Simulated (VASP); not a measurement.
Level of theory: PBE GGA, VASP's PBE PAW potentials (set 64) (plane waves; VASP).

A VASP calculation is set up with these files.

### INCAR
```
SYSTEM=LiF
PREC=Accurate; ENCUT=520; LREAL=.FALSE.
LASPH=.TRUE.
EDIFF=1E-6; NELM=100; ALGO=Normal
ISMEAR=0; SIGMA=0.05
GGA=PE
LWAVE=.TRUE.; LCHARG=.FALSE.
```

### POSCAR
```
LiF
2.8386940
  0.0000000000   0.7071066695   0.7071066695
  0.7071066695   0.0000000000   0.7071066695
  0.7071066695   0.7071066695   0.0000000000
Li F
1 1
direct
  0.0000000000   0.0000000000   0.0000000000
  0.5000000000   0.5000000000   0.5000000000
```

KPOINTS:
```
Automatic mesh
0
Gamma
  8 8 8
```

POTCAR, in this order: Li_sv F (PBE.64 set). Program: vasp_std.

The run wrote:

File OSZICAR:
```
       N       E                     dE             d eps       ncg     rms          rms(c)
DAV:   1     0.286054110087E+02    0.28605E+02   -0.59274E+03   554   0.114E+03
DAV:   2    -0.932038013822E+01   -0.37926E+02   -0.37550E+02   572   0.209E+02
DAV:   3    -0.101342421490E+02   -0.81386E+00   -0.81287E+00   686   0.288E+01
DAV:   4    -0.101453539044E+02   -0.11112E-01   -0.11098E-01   667   0.322E+00
DAV:   5    -0.101455252949E+02   -0.17139E-03   -0.17139E-03   726   0.232E-01    0.454E+00
DAV:   6    -0.962386504230E+01    0.52166E+00   -0.27901E+00   530   0.131E+01    0.139E+00
DAV:   7    -0.962806838920E+01   -0.42033E-02   -0.19433E-02   715   0.157E+00    0.853E-01
DAV:   8    -0.963484798980E+01   -0.67796E-02   -0.15994E-02   690   0.166E+00    0.976E-02
DAV:   9    -0.963494347052E+01   -0.95481E-04   -0.83420E-04   578   0.316E-01    0.409E-02
DAV:  10    -0.963500725662E+01   -0.63786E-04   -0.13792E-04   571   0.114E-01    0.782E-03
DAV:  11    -0.963500972637E+01   -0.24697E-05   -0.28752E-06   674   0.222E-02    0.160E-03
DAV:  12    -0.963500993428E+01   -0.20792E-06   -0.55956E-07   530   0.872E-03
   1 F= -.96350099E+01 E0= -.96350099E+01  d E =-.102102E-18
```

OUTCAR:
```
------------------------ aborting loop because EDIFF is reached ----------------------------------------
  FORCE on cell =-STRESS in cart. coord.  units (eV):
  Direction    XX          YY          ZZ          XY          YZ          ZX
  --------------------------------------------------------------------------------------
  Total        0.2453571      0.2453571      0.2453571      0.0000000      0.0000000      0.0000000
  in kB       24.3034874     24.3034874     24.3034874      0.0000000      0.0000000      0.0000000
  external PRESSURE =      24.3034874 kB  Pullay stress =       0.0000000 kB
  volume of cell :       16.17
      direct lattice vectors                 reciprocal lattice vectors
     0.000000000  2.007259460  2.007259460    -0.249095849  0.249095849  0.249095849
     2.007259460  0.000000000  2.007259460     0.249095849 -0.249095849  0.249095849
     2.007259460  2.007259460  0.000000000     0.249095849  0.249095849 -0.249095849
  FREE ENERGIE OF THE ION-ELECTRON SYSTEM (eV)
  ---------------------------------------------------
  free  energy   TOTEN  =        -9.6350099343 eV

  energy  without entropy=       -9.6350099343  energy(sigma->0) =       -9.63500993
```
(Selected blocks of OUTCAR.)

OUTCAR:
```
 val. band max:       -0.9573025265   @ k =   0.0000   0.0000   0.0000

 cond. band min:       8.2274755763   @ k =   0.0000   0.0000   0.0000


 Fermi energy:        -0.6608451781

 k-point     1 :       0.0000    0.0000    0.0000
  band No.  band energies     occupation
      1     -41.8550      2.00000
      2     -20.9584      2.00000
      3      -0.9573      2.00000
      4      -0.9573      2.00000
      5      -0.9573      2.00000
      6       8.2275      0.00000
      7      23.1443      0.00000
      8      23.1443      0.00000
      9      23.2312      0.00000

 k-point     2 :       0.1250    0.0000    0.0000
  band No.  band energies     occupation
      1     -41.8462      2.00000
      2     -20.8981      2.00000
      3      -1.3968      2.00000
      4      -0.9930      2.00000
      5      -0.9930      2.00000
      6       8.6605      0.00000
      7      19.7241      0.00000
      8      21.4852      0.00000
      9      21.4852      0.00000

 k-point     3 :       0.2500    0.0000    0.0000
  band No.  band energies     occupation
      1     -41.8247      2.00000
      2     -20.7464      2.00000
      3      -2.3411      2.00000
      4      -1.0764      2.00000
      5      -1.0764      2.00000
      6       9.4701      0.00000
      7      17.0780      0.00000
      8      19.6878      0.00000
      9      19.6878      0.00000

 k-point     4 :       0.3750    0.0000    0.0000
  band No.  band energies     occupation
      1     -41.8030      2.00000
      2     -20.5860      2.00000
      3      -3.1786      2.00000
      4      -1.1564      2.00000
      5      -1.1564      2.00000
      6       9.8570      0.00000
      7      16.0289      0.00000
      8      18.4515      0.00000
      9      18.4515      0.00000

 k-point     5 :       0.5000    0.0000    0.0000
  band No.  band energies     occupation
      1     -41.7941      2.00000
      2     -20.5171      2.00000
      3      -3.5043      2.00000
...
```

The compound is LiF in the rock salt structure. The cell was held fixed and isn't at this level's equilibrium: the positive pressure of 24 kB shows that it is compressed and would expand if relaxed.
